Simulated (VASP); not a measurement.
Method: PBE GGA, VASP's PBE PAW potentials (set 64) (plane waves; VASP).

Input for VASP

POSCAR:
```
GaCuSe2
1
   -2.7503850000     2.7503850000     5.4540660000
    2.7503850000    -2.7503850000     5.4540660000
    2.7503850000     2.7503850000    -5.4540660000
Ga Cu Se
2 2 4
Direct
  0.2500000000   0.7500000000   0.5000000000
  0.5000000000   0.5000000000   0.0000000000
  0.7500000000   0.2500000000   0.5000000000
  0.0000000000   0.0000000000   0.0000000000
  0.1212200000   0.1250000000   0.4962200000
  0.8750000000   0.3712200000   0.9962200000
  0.6287800000   0.6250000000   0.5037800000
  0.3750000000   0.8787800000   0.0037800000
```

INCAR:
```
ALGO  =  Normal
EDIFF  =  1E-6
ENCUT  =  525
GGA  =  PE
ISIF  =  2
ISMEAR  =  -1
LASPH  =  T
LCHARG  =  F
LMAXMIX  =  4
LREAL  =  F
LWAVE  =  F
NELM  =  100
PREC  =  Accurate
SIGMA  =  0.136
SYSTEM  =  GaCuSe2
```

**KPOINTS**
```
Automatic mesh
0
Gamma
4 4 4
0 0 0
```

POTCAR, in this order: Ga_d Cu Se (PBE.64 set). Program: vasp_std.

The resulting files:

**OSZICAR**
```
       N       E                     dE             d eps       ncg     rms          rms(c)
DAV:   1     0.726534658428E+03    0.72653E+03   -0.32088E+04  1137   0.228E+03
DAV:   2     0.101915832615E+03   -0.62462E+03   -0.60738E+03  1142   0.578E+02
DAV:   3    -0.223039176377E+02   -0.12422E+03   -0.12139E+03  1363   0.222E+02
DAV:   4    -0.321192099380E+02   -0.98153E+01   -0.96897E+01  1569   0.606E+01
DAV:   5    -0.324682237559E+02   -0.34901E+00   -0.34784E+00  1617   0.121E+01    0.125E+01
DAV:   6    -0.324805301400E+02   -0.12306E-01   -0.34131E+01  1564   0.936E+01    0.904E+00
DAV:   7    -0.306556968837E+02    0.18248E+01   -0.82768E+00  1449   0.702E+01    0.381E+00
DAV:   8    -0.308874334818E+02   -0.23174E+00   -0.37286E+00  1700   0.223E+01    0.314E+00
DAV:   9    -0.307657014443E+02    0.12173E+00   -0.10274E+00  1625   0.181E+01    0.459E-01
DAV:  10    -0.307688575204E+02   -0.31561E-02   -0.64407E-02  1652   0.396E+00    0.186E-01
DAV:  11    -0.307698347668E+02   -0.97725E-03   -0.11477E-02  1657   0.156E+00    0.135E-01
DAV:  12    -0.307695890042E+02    0.24576E-03   -0.15293E-03  1660   0.767E-01    0.348E-02
DAV:  13    -0.307695991358E+02   -0.10132E-04   -0.23958E-04  1654   0.121E-01    0.120E-02
DAV:  14    -0.307696079037E+02   -0.87679E-05   -0.46518E-05  1540   0.942E-02    0.119E-02
DAV:  15    -0.307696053725E+02    0.25313E-05   -0.22118E-05  1292   0.918E-02    0.383E-03
DAV:  16    -0.307696060334E+02   -0.66095E-06   -0.43611E-06  1105   0.206E-02
   1 F= -.30769606E+02 E0= -.30764273E+02  d E =-.106661E-01
```

OUTCAR:
```
------------------------ aborting loop because EDIFF is reached ----------------------------------------
  FORCE on cell =-STRESS in cart. coord.  units (eV):
  Direction    XX          YY          ZZ          XY          YZ          ZX
  --------------------------------------------------------------------------------------
  Total        7.6323438      7.6323438      7.5044183      0.0000000      0.0000000      0.0000000
  in kB       74.0970892     74.0970892     72.8551494      0.0000000      0.0000000      0.0000000
  external PRESSURE =      73.6831093 kB  Pullay stress =       0.0000000 kB
  volume of cell :      165.03
      direct lattice vectors                 reciprocal lattice vectors
    -2.750385000  2.750385000  5.454066000     0.000000000  0.181792731  0.091674725
     2.750385000 -2.750385000  5.454066000     0.181792731  0.000000000  0.091674725
     2.750385000  2.750385000 -5.454066000     0.181792731  0.181792731  0.000000000
 POSITION                                       TOTAL-FORCE (eV/Angst)
 -----------------------------------------------------------------------------------
      2.75039     -0.00000      2.72703        -0.000000     -0.000000      0.000000
      0.00000      0.00000      5.45407        -0.000000     -0.000000     -0.000000
     -0.00000      2.75039      2.72703         0.000000     -0.000000     -0.000000
      0.00000      0.00000      0.00000        -0.000000     -0.000000     -0.000000
      1.37519      1.35440     -1.36352        -0.000000     -0.225774      0.000000
      1.35440      4.12558      1.36352        -0.225774     -0.000000      0.000000
      1.37519      1.39599      4.09055        -0.000000      0.225774     -0.000000
      1.39599     -1.37519      6.81758         0.225774     -0.000000     -0.000000
 -----------------------------------------------------------------------------------
    total drift:                               -0.000000     -0.000000      0.000005
  FREE ENERGIE OF THE ION-ELECTRON SYSTEM (eV)
  ---------------------------------------------------
  free  energy   TOTEN  =       -30.7696060334 eV

  energy  without entropy=      -30.7589399798  energy(sigma->0) =      -30.76427301
```
(Selected blocks of OUTCAR.)

The structure is a computed database's GaCuSe2 entry with its cell scaled to a smaller volume; how it stands against other phases isn't given here. The cell was held at this compressed volume, hence the large positive pressure. The run is one of a series of settings (ENCUT = 525 against the base run), some of them coarse on purpose.
